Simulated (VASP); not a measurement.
Level of theory: vdW-DF2, VASP's PBE PAW potentials (set 64) (plane waves; VASP 6.6.1).

The input files of a VASP run:

INCAR:
```
LMAXMIX  =  4
PREC  =  Accurate
LUSE_VDW  =  T
SYSTEM  =  TiN
AGGAC  =  0.0
SIGMA  =  0.1   # width (eV)
ALGO  =  Normal   # blocked Davidson
ISMEAR  =  1
NELM  =  100   # most electronic steps
ISIF  =  2   # forces and stress, cell fixed
ENCUT  =  520   # plane-wave cut-off (eV)
LCHARG  =  F
GGA  =  ML
LWAVE  =  F
LASPH  =  T
EDIFF  =  1E-7
LREAL  =  F   # projection in real space or not
ZAB_VDW  =  -1.8867
```

### KPOINTS
```
Automatic mesh
0
Gamma
14 14 14
0 0 0
```

POSCAR:
```
TiN
1
    0.0000000000     2.1630681243     2.1630681243
    2.1630681243     0.0000000000     2.1630681243
    2.1630681243     2.1630681243     0.0000000000
Ti N
1 1
Direct
  0.0000000000   0.0000000000   0.0000000000
  0.5000000000   0.5000000000   0.5000000000
```

POTCAR, in this order: Ti_sv N (PBE.64 set). Program: vasp_std.

Question: What does the run give for the energy per atom (σ→0), band gap (on the k-mesh)?

Answer: 
- energy per atom (σ→0) = -7.227 eV/atom
- band gap (on the k-mesh) = none (metal, semimetal or under 0.01 eV)

File OSZICAR:
```
...
DAV:  11    -0.144548065501E+02    0.17104E-02   -0.80819E-03  2912   0.943E-01    0.104E-01
DAV:  12    -0.144548568537E+02   -0.50304E-04   -0.38281E-04  3336   0.234E-01    0.736E-02
DAV:  13    -0.144548205794E+02    0.36274E-04   -0.58977E-04  3248   0.313E-01    0.330E-02
DAV:  14    -0.144548070556E+02    0.13524E-04   -0.39951E-05  3160   0.887E-02    0.736E-03
DAV:  15    -0.144548077220E+02   -0.66639E-06   -0.19579E-06  3024   0.163E-02    0.482E-03
DAV:  16    -0.144548082707E+02   -0.54867E-06   -0.12346E-06  2848   0.124E-02    0.151E-03
DAV:  17    -0.144548082420E+02    0.28704E-07   -0.13557E-07  1800   0.493E-03
   1 F= -.14454808E+02 E0= -.14454752E+02  d E =-.167730E-03
```

The compound is TiN in the rock salt structure. It was relaxed first, which changed the volume by +6 %. The electron count is odd and the run is not spin-polarised, which forces a metal.
